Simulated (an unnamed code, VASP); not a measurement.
# Ge (generalised stacking fault on (111) of Ge (glide set)): VASP beside the unnamed code, part 2 of 2

Aim: how closely do two programs agree when they are given the same cell, functional and k mesh? The cell is taken from a series of runs on this material, whose earlier steps may have relaxed, scaled, displaced or heated it; both programs get it as it stands. Other levels of theory on this material are compared in a session of their own.

VASP 6.6.1 and the unnamed code.

So far: Set-up; the unnamed code: single point, PBEsol; VASP: single point, PBEsol.

### Step 3. VASP: single point, PBEsol (continued)

Level of this step: PBEsol; plane waves and PAW (Ge_d) (VASP).

Numbers of over 12 decimals in the logs are rounded to 6 here.

Parts of OUTCAR (step 3):

```text
ion  position               nearest neighbor table
   1  0.428  0.428  0.314-  16 2.42  16 2.42   2 2.49  16 2.74
   2  0.456  0.456  0.408-   1 2.49   3 2.49   3 2.49   3 2.49
   3  0.798  0.798  0.439-   2 2.49   2 2.49   2 2.49   4 2.50
   4  0.826  0.826  0.533-   5 2.49   5 2.49   5 2.49   3 2.50
   5  0.169  0.169  0.564-   4 2.49   4 2.49   4 2.49   6 2.49
   6  0.197  0.197  0.657-   7 2.49   7 2.49   7 2.49   5 2.49
   7  0.540  0.540  0.688-   6 2.49   6 2.49   6 2.49   8 2.50
   8  0.568  0.568  0.782-   9 2.49   9 2.49   9 2.49   7 2.50
   9  0.910  0.910  0.813-   8 2.49   8 2.49   8 2.49  10 2.50
  10  0.939  0.939  0.907-  11 2.49  11 2.49  11 2.49   9 2.50
  11  0.281  0.281  0.937-  10 2.49  10 2.49  10 2.49  12 2.49
  12  0.309  0.309  0.031-  13 2.49  13 2.49  13 2.49  11 2.49
  13  0.652  0.652  0.062-  12 2.49  12 2.49  12 2.49  14 2.50
  14  0.680  0.680  0.156-  15 2.49  15 2.49  15 2.49  13 2.50
  15  0.023  0.023  0.187-  16 2.49  14 2.49  14 2.49  14 2.49
  16  0.051  0.051  0.280-   1 2.42   1 2.42  15 2.49   1 2.74

  LATTYP: Found a base centered monoclinic cell.
 ALAT       =     7.0545342621
 B/A-ratio  =     0.5773494910
 C/A-ratio  =     3.7831476736
 COS(beta)  =    -0.0792989858

 Subroutine GETGRP returns: Found  4 space group operations
 (whereof  2 operations were pure point group operations)

The static configuration has the point symmetry C_1h.
 The point group associated with its full space group is C_2h.

 Found      9 irreducible k-points:

   k-points           NKPTS =      9   k-points in BZ     NKDIM =      9   number of bands    NBANDS=    138

   dimension x,y,z NGX =    28 NGY =   28 NGZ =  180
   dimension x,y,z NGXF=    56 NGYF=   56 NGZF=  360

   ENCUT  =  410.0 eV  30.13 Ry    5.49 a.u.   6.72  6.72 44.06*2*pi/ulx,y,z

   NELECT =     224.0000    total number of electrons

 k-points in reciprocal lattice and weights: Automatic mesh
   0.00000000  0.00000000  0.00000000       0.040
   0.20000000  0.00000000 -0.00000000       0.160
   0.40000000 -0.00000000  0.00000000       0.160
   0.20000000  0.20000000  0.00000000       0.080
   0.40000000  0.20000000  0.00000000       0.160
  -0.40000000  0.20000000  0.00000000       0.160
  -0.20000000  0.20000000  0.00000000       0.080
   0.40000000  0.40000000  0.00000000       0.080
  -0.40000000  0.40000000 -0.00000000       0.080

 average (electrostatic) potential at core
       1 -74.6750       2 -74.6448       3 -74.6366       4 -74.6090       5 -74.6014
       6 -74.5815       7 -74.5790       8 -74.5729       9 -74.5729      10 -74.5789
      11 -74.5814      12 -74.6014      13 -74.6090      14 -74.6366      15 -74.6447
      16 -74.6750

 E-fermi :   4.3413

 k-point     1 :       0.0000    0.0000    0.0000
  band No.  band energies     occupation
    ...
    109       4.0373      1.99999
    110       4.2236      1.98212
    111       4.3154      1.47593
    112       4.3170      1.45093
    113       4.3434      0.95799
    114       4.4197      0.08336
    115       4.4700      0.01157
    116       4.7067      0.00000
    117       4.7999      0.00000
    118       4.8156      0.00000
    ...

 k-point     2 :       0.2000    0.0000   -0.0000
  band No.  band energies     occupation
    ...
    108       3.1774      2.00000
    109       3.4530      2.00000
    110       3.4948      2.00000
    111       3.6265      2.00000
    112       3.9058      2.00000
    113       5.2148      0.00000
    114       5.6542      0.00000
    115       5.7518      0.00000
    116       5.8381      0.00000
    117       5.8639      0.00000
    ...

 k-point     3 :       0.4000   -0.0000    0.0000
  band No.  band energies     occupation
    ...
    108       2.4569      2.00000
    109       2.6047      2.00000
    110       3.0132      2.00000
    111       3.0440      2.00000
    112       3.1621      2.00000
    113       4.5359      0.00083
    114       4.9139      0.00000
    115       5.2106      0.00000
    116       5.2897      0.00000
    117       5.4688      0.00000
    ...

  Total       -6.2967295     -5.3135373     -8.0678518     -0.8514420     -0.5480372     -0.9492328
  in kB      -26.3954028    -22.2739373    -33.8198108     -3.5691791     -2.2973297     -3.9791106
  external PRESSURE =     -27.4963836 kB  Pullay stress =       0.0000000 kB

  energy-cutoff  :      410.00
  volume of cell :      382.21
      direct lattice vectors                 reciprocal lattice vectors
     4.072940000  0.000000000  0.000000000     0.245522890 -0.141753089  0.011276334
     2.036470000  3.527260000  0.000000000     0.000000000  0.283506178  0.011276394
    -1.832820000 -1.058180000 26.604300000     0.000000000  0.000000000  0.037587909

 POSITION                                       TOTAL-FORCE (eV/Angst)
 -----------------------------------------------------------------------------------
      2.03644      1.17574      8.35827        -1.149695     -0.663775     -0.027595
      2.03654      1.17579     10.84790        -0.037990     -0.021933      0.050520
      4.07295      2.35151     11.67769         0.037385      0.021584     -0.051822
      4.07293      2.35150     14.17344        -0.000260     -0.000150      0.005047
      0.00004      0.00002     14.99179        -0.001416     -0.000818     -0.009309
     -0.00001     -0.00001     17.48674         0.011118      0.006419      0.020033
      2.03646      1.17575     18.30668        -0.010731     -0.006195     -0.014711
      2.03651      1.17578     20.80190         0.011611      0.006703      0.016371
      4.07291      2.35149     21.62211        -0.011611     -0.006703     -0.016371
      4.07296      2.35151     24.11733         0.010731      0.006195      0.014711
      0.00002      0.00001     24.93727        -0.011118     -0.006419     -0.020033
      1.83279      1.05816      0.82793         0.001416      0.000818      0.009309
      3.86931      2.23394      1.64627         0.000260      0.000150     -0.005047
      3.86929      2.23393      4.14202        -0.037385     -0.021584      0.051822
     -0.20371     -0.11761      4.97181         0.037990      0.021933     -0.050520
     -0.20361     -0.11756      7.46144         1.149695      0.663775      0.027595
 -----------------------------------------------------------------------------------
    total drift:                                0.000078      0.000045     -0.000152

  FREE ENERGIE OF THE ION-ELECTRON SYSTEM (eV)
  ---------------------------------------------------
  free  energy   TOTEN  =       -78.2705207677 eV

  energy  without entropy=      -78.2660614864  energy(sigma->0) =      -78.26829113

 total charge
# of ion       s       p       d       tot
------------------------------------------
    1        1.139   1.199  10.015  12.353
    2        1.133   1.208  10.016  12.357
    3        1.134   1.206  10.016  12.356
    4        1.133   1.211  10.016  12.360
    5        1.133   1.211  10.016  12.360
    6        1.133   1.211  10.016  12.360
    7        1.133   1.210  10.016  12.359
    8        1.133   1.210  10.016  12.359
    9        1.133   1.210  10.016  12.359
   10        1.133   1.210  10.016  12.359
   11        1.133   1.211  10.016  12.360
   12        1.133   1.211  10.016  12.360
   13        1.133   1.211  10.016  12.360
   14        1.134   1.206  10.016  12.356
   15        1.133   1.208  10.016  12.357
   16        1.139   1.199  10.015  12.353
--------------------------------------------------
tot         18.143  19.332 160.254 197.729

[... 3 further parts left out ...]
```

The run ends at a pressure of -2.75 GPa, with forces up to 1.3 eV/Å.

### Step 4. Differences

Known differences besides the potentials themselves: the cutoff is 420 eV in the unnamed code and 410 eV in VASP; the unnamed code makes its cores anew for this functional, VASP keeps those of its PBE data sets. Total energies have different zeros and are not compared.

Forces on 8 of the 16 atoms, those with the largest forces and the largest differences (eV/Å; atoms numbered as in POSCAR):

```tsv
atom	unnamed code x, y, z	VASP x, y, z
Ge1	-1.154, -0.667, -0.027	-1.150, -0.664, -0.028
Ge2	-0.037, -0.021, 0.051	-0.038, -0.022, 0.051
Ge3	0.038, 0.022, -0.053	0.037, 0.022, -0.052
Ge11	-0.011, -0.006, -0.020	-0.011, -0.006, -0.020
Ge12	0.002, 0.001, 0.012	0.001, 0.001, 0.009
Ge14	-0.038, -0.022, 0.053	-0.037, -0.022, 0.052
Ge15	0.037, 0.021, -0.051	0.038, 0.022, -0.051
Ge16	1.154, 0.667, 0.027	1.150, 0.664, 0.028
```

The forces differ by 1.6 meV/Å r.m.s., which is 0.6 % of the r.m.s. force of 0.272 eV/Å (both taken over all components).

### Step 5. Summary of results

* r.m.s. force difference (single point, PBEsol): 0.57 % of the r.m.s. force

In words: The r.m.s. force difference is 0.57 % of the r.m.s. force (single point, PBEsol), within the 3 % picked in this series as the mark of a large difference. 12 further pairs of this series are not shown here. Such differences can come from data sets, numerical settings and the points named under the comparisons, not from the functional's error against experiment.

Run times and hardware (SCF, PBEsol, Ge, 16 atoms, k-mesh 5×5×1), on shared hosts:

| program | cutoff | hardware | wall time |
| --- | --- | --- | --- |
| VASP | 410 eV | 4 MPI ranks of Intel Xeon 6975P-C (Granite Rapids) | not given |
| unnamed code | 420 eV | 1 × NVIDIA H100 80GB HBM3 with 6 threads of AMD EPYC 7R13 (Zen 3) | 2.5 s |

[Lines on the potential files, build, host, timing and source positions are cut from VASP's logs without a mark.]

[Logs are printed without paths, hosts, clocks, repeated set-up lines and the standing remarks that a program may print on its own settings, such as how far it seeks lower states.]

[Hosts, paths, dates, database ids (printed as entryN), source tags and the programs' standing remarks are cut or masked in the printed files.]

[VASP runs that did not converge can be left out without a line of their own.]
